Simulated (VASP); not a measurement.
Output of a VASP run:

### OUTCAR
```
 ion  position               nearest neighbor table
   1  0.667  0.333  0.384-   5 2.08   5 2.08   5 2.08   4 2.13   2 2.28   2 2.28   2 2.28   3 2.82
                             3 2.82   3 2.82
   2  0.333  0.667  0.616-   4 2.08   4 2.08   4 2.08   5 2.13   1 2.28   1 2.28   1 2.28   3 2.82
                             3 2.82   3 2.82
   3  0.000  0.000  0.000-   4 2.25   5 2.25   4 2.25   5 2.25   4 2.25   5 2.25   1 2.82   2 2.82
                             2 2.82   1 2.82   1 2.82   2 2.82
   4  0.667  0.333  0.777-   2 2.08   2 2.08   2 2.08   1 2.13   3 2.25   3 2.25   3 2.25
   5  0.333  0.667  0.223-   1 2.08   1 2.08   1 2.08   2 2.13   3 2.25   3 2.25   3 2.25
  LATTYP: Found a hexagonal cell.
 ALAT       =     3.2790511107
 C/A-ratio  =     1.6566827336
 Subroutine PRICEL returns:
 Original cell was already a primitive cell.
 Subroutine GETGRP returns: Found 12 space group operations
The static configuration has the point symmetry D_3d.
The dynamic configuration has the point symmetry D_3d.
 Subroutine INISYM returns: Found 12 space group operations
 Subroutine IBZKPT returns following result:
 Found     50 irreducible k-points:

 Following reciprocal coordinates:
            Coordinates               Weight
  0.000000  0.000000  0.000000      1.000000
  0.111111 -0.000000  0.000000      6.000000
  0.222222 -0.000000  0.000000      6.000000
  0.333333 -0.000000  0.000000      6.000000
  0.444444 -0.000000  0.000000      6.000000
  0.111111  0.111111  0.000000      6.000000
  0.222222  0.111111  0.000000     12.000000
  0.333333  0.111111  0.000000     12.000000
  0.444444  0.111111  0.000000      6.000000
  0.222222  0.222222  0.000000      6.000000
  0.333333  0.222222  0.000000     12.000000
  0.333333  0.333333  0.000000      2.000000
  0.000000  0.000000  0.200000      2.000000
  0.111111 -0.000000  0.200000      6.000000
  0.000000  0.111111  0.200000      6.000000
  0.222222 -0.000000  0.200000      6.000000
  0.000000  0.222222  0.200000      6.000000
  0.333333 -0.000000  0.200000      6.000000
  0.000000  0.333333  0.200000      6.000000
  0.444444 -0.000000  0.200000      6.000000
  0.000000  0.444444  0.200000      6.000000
  0.111111  0.111111  0.200000     12.000000
  0.222222  0.111111  0.200000     12.000000
 -0.111111  0.333333  0.200000     12.000000
  0.333333  0.111111  0.200000     12.000000
 -0.111111  0.444444  0.200000     12.000000
  0.444444  0.111111  0.200000     12.000000
  0.222222  0.222222  0.200000     12.000000
  0.333333  0.222222  0.200000     12.000000
 -0.222222 -0.444444  0.200000     12.000000
  0.333333  0.333333  0.200000      4.000000
  0.000000  0.000000  0.400000      2.000000
  0.111111 -0.000000  0.400000      6.000000
  0.000000  0.111111  0.400000      6.000000
  0.222222 -0.000000  0.400000      6.000000
  0.000000  0.222222  0.400000      6.000000
  0.333333 -0.000000  0.400000      6.000000
  0.000000  0.333333  0.400000      6.000000
  0.444444 -0.000000  0.400000      6.000000
  0.000000  0.444444  0.400000      6.000000
   k-points           NKPTS =     50   k-points in BZ     NKDIM =     50   number of bands    NBANDS=     18
   number of dos      NEDOS =    601   number of ions     NIONS =      5
   total plane-waves  NPLWV =  23040
   dimension x,y,z NGX =    24 NGY =   24 NGZ =   40
   dimension x,y,z NGXF=    48 NGYF=   48 NGZF=   80
   ions per type =               2   1   2
   PREC   = accura    normal or accurate (medium, high low for compatibility)
   ISTART =      0    job   : 0-new  1-cont  2-samecut
   ICHARG =      2    charge: 1-file 2-atom 10-const
   ISPIN  =      1    spin polarized calculation?
   LNONCOLLINEAR =      F non collinear calculations
   LSORBIT =      F    spin-orbit coupling
   INIWAV =      1    electr: 0-lowe 1-rand  2-diag
   ENCUT  =  520.0 eV  38.22 Ry    6.18 a.u.   6.10  6.10 10.10*2*pi/ulx,y,z
   NELM   =    100;   NELMIN=  2; NELMDL= -5     # of ELM steps
   EDIFF  = 0.1E-06   stopping-criterion for ELM
   LREAL  =      F    real-space projection
...
```

### OSZICAR
```
       N       E                     dE             d eps       ncg     rms          rms(c)
DAV:   1     0.198900234608E+03    0.19890E+03   -0.15603E+04  1800   0.173E+03
DAV:   2    -0.508492635973E+02   -0.24975E+03   -0.24541E+03  2374   0.432E+02
DAV:   3    -0.684544344227E+02   -0.17605E+02   -0.17556E+02  2984   0.947E+01
DAV:   4    -0.693929438053E+02   -0.93851E+00   -0.93589E+00  2614   0.216E+01
DAV:   5    -0.694205876899E+02   -0.27644E-01   -0.27639E-01  2660   0.293E+00    0.254E+01
DAV:   6    -0.547172049786E+02    0.14703E+02   -0.37332E+01  2094   0.387E+01    0.956E+00
DAV:   7    -0.516068841294E+02    0.31103E+01   -0.22758E+00  2176   0.113E+01    0.384E+00
DAV:   8    -0.527196273111E+02   -0.11127E+01   -0.21520E+00  1970   0.104E+01    0.216E+00
DAV:   9    -0.524628499607E+02    0.25678E+00   -0.77132E-01  1928   0.854E+00    0.748E-01
DAV:  10    -0.525671565349E+02   -0.10431E+00   -0.28871E-01  1976   0.443E+00    0.496E-01
DAV:  11    -0.525136669676E+02    0.53490E-01   -0.22813E-02  2072   0.172E+00    0.490E-01
DAV:  12    -0.525879465733E+02   -0.74280E-01   -0.58517E-02  1838   0.211E+00    0.164E-01
DAV:  13    -0.525660868954E+02    0.21860E-01   -0.13907E-02  1880   0.128E+00    0.253E-01
DAV:  14    -0.525867233255E+02   -0.20636E-01   -0.81895E-03  1838   0.934E-01    0.771E-02
DAV:  15    -0.525860361644E+02    0.68716E-03   -0.69106E-04  2062   0.245E-01    0.454E-02
DAV:  16    -0.525884646696E+02   -0.24285E-02   -0.12671E-03  1842   0.432E-01    0.983E-03
DAV:  17    -0.525886072271E+02   -0.14256E-03   -0.37852E-05  2556   0.678E-02    0.354E-03
DAV:  18    -0.525885874974E+02    0.19730E-04   -0.25124E-06  2168   0.170E-02    0.363E-03
DAV:  19    -0.525886097701E+02   -0.22273E-04   -0.14688E-06  2308   0.101E-02    0.261E-03
DAV:  20    -0.525886063345E+02    0.34357E-05   -0.68916E-07  1882   0.905E-03    0.127E-03
DAV:  21    -0.525886071840E+02   -0.84950E-06   -0.18719E-07  1476   0.417E-03    0.544E-04
DAV:  22    -0.525886048635E+02    0.23205E-05   -0.66029E-08  1140   0.304E-03    0.636E-04
DAV:  23    -0.525886060456E+02   -0.11821E-05   -0.10246E-07  1048   0.286E-03    0.379E-04
DAV:  24    -0.525886060122E+02    0.33414E-07   -0.43308E-08  1028   0.246E-03
   1 F= -.52588606E+02 E0= -.52588606E+02  d E =0.000000E+00
       N       E                     dE             ncg
       N       E                     dE             ncg
```

**OUTCAR**
```
------------------------ aborting loop because EDIFF is reached ----------------------------------------
  FORCE on cell =-STRESS in cart. coord.  units (eV):
  Direction    XX          YY          ZZ          XY          YZ          ZX
  --------------------------------------------------------------------------------------
  Total        0.0087006      0.0087006     -0.0008181     -0.0000000      0.0000000      0.0000000
  in kB        0.2755777      0.2755777     -0.0259111     -0.0000000      0.0000000      0.0000000
  external PRESSURE =       0.1750814 kB  Pullay stress =       0.0000000 kB
  volume of cell :       50.58
      direct lattice vectors                 reciprocal lattice vectors
     3.279051111  0.000000000  0.000000000     0.304966274  0.176072344  0.000000000
    -1.639525555  2.839741821  0.000000000     0.000000000  0.352144689  0.000000000
     0.000000000  0.000000000  5.432347358     0.000000000  0.000000000  0.184082485
 POSITION                                       TOTAL-FORCE (eV/Angst)
 -----------------------------------------------------------------------------------
      1.63953      0.94658      2.08484        -0.000000     -0.000000      0.015963
     -0.00000      1.89316      3.34750         0.000000      0.000000     -0.015963
      0.00000      0.00000      0.00000        -0.000000      0.000000     -0.000000
      1.63953      0.94658      4.21950         0.000000      0.000000     -0.000077
     -0.00000      1.89316      1.21285         0.000000     -0.000000      0.000077
 -----------------------------------------------------------------------------------
    total drift:                                0.000000      0.000000      0.000000
  FREE ENERGIE OF THE ION-ELECTRON SYSTEM (eV)
  ---------------------------------------------------
  free  energy   TOTEN  =       -52.5886060122 eV

  energy  without entropy=      -52.5886060122  energy(sigma->0) =      -52.58860601

 total charge

# of ion       s       p       d       tot
------------------------------------------
    1        2.033   0.039   0.000   2.072
    2        2.033   0.039   0.000   2.072
    3        2.180   6.063   1.459   9.702
    4        1.244   2.496   0.000   3.740
    5        1.244   2.496   0.000   3.740
--------------------------------------------------
tot          8.734  11.132   1.459  21.325

 Electric field gradients after diagonalization (V/A^2)
 (convention: |V_zz| > |V_xx| > |V_yy|)
----------------------------------------------------------------------
 ion       V_xx      V_yy      V_zz     asymmetry (V_yy - V_xx)/ V_zz
----------------------------------------------------------------------
   1      -0.201    -0.185     0.386       0.040
   2      -0.201    -0.185     0.386       0.040
   3     -10.636   -10.634    21.271       0.000
   4      -2.132    -2.128     4.261       0.001
   5      -2.132    -2.128     4.261       0.001
```
(Selected blocks of OUTCAR.)

### POSCAR
```
Li2ZrN2
1
    3.2790511107    -0.0000000000    -0.0000000000
   -1.6395255554     2.8397418208    -0.0000000000
   -0.0000000000     0.0000000000     5.4323473577
Li Zr N
2 1 2
Direct
  0.6666670000   0.3333330000   0.3837830872
  0.3333330000   0.6666670000   0.6162169128
  1.0000000000   1.0000000000   0.0000000000
  0.6666670000   0.3333330000   0.7767352001
  0.3333330000   0.6666670000   0.2232647999
```

Task: Write an INCAR and KPOINTS that could have produced this output.

Result: One answer among several that fit: the input of the run itself, r2SCAN meta-GGA, plane waves, VASP's PBE PAW potentials (set 64).

**KPOINTS**
```
kpoints
0
Gamma
 9 9 5
0 0 0
```

KPOINTS_OPT:
```
k-points along high-symmetry lines
6
Line-mode
Reciprocal
  0.000000   0.000000   0.000000 ! GAMMA
  0.500000   0.000000   0.000000 ! M

  0.500000   0.000000   0.000000 ! M
  0.333333   0.333333   0.000000 ! K

  0.333333   0.333333   0.000000 ! K
  0.000000   0.000000   0.000000 ! GAMMA

  0.000000   0.000000   0.000000 ! GAMMA
  0.000000   0.000000   0.500000 ! A

  0.000000   0.000000   0.500000 ! A
  0.500000   0.000000   0.500000 ! L

  0.500000   0.000000   0.500000 ! L
  0.333333   0.333333   0.500000 ! H

  0.333333   0.333333   0.500000 ! H
  0.000000   0.000000   0.500000 ! A

  0.500000   0.000000   0.500000 ! L
  0.500000   0.000000   0.000000 ! M

  0.333333   0.333333   0.500000 ! H
  0.333333   0.333333   0.000000 ! K
```

INCAR:
```
LCHARG = .False.
LREAL = .False.   # projection in real space or not
ALGO = Normal   # blocked Davidson
EDIFF = 1E-7
LWAVE = .False.
LEFG = .True.
LORBIT = 11   # lm-projected
ISIF = 2   # forces and stress, cell fixed
METAGGA = R2SCAN
NEDOS = 601   # DOS grid
ENCUT = 520   # plane-wave cut-off (eV)
LASPH = .True.   # aspherical one-centre terms
LMIXTAU = .True.
NELM = 100
ISMEAR = -5   # tetrahedra, Bloechl
PREC = Accurate
SYSTEM = Li2ZrN2
LMAXMIX = 4   # l cut-off of mixed one-centre charges
```

POTCAR, in this order: Li_sv Zr_sv N (PBE.64 set). Program: vasp_std.

The structure comes from a computed database's Li2ZrN2 entry (P-3m1); how it stands against other phases isn't given here. It was relaxed first.
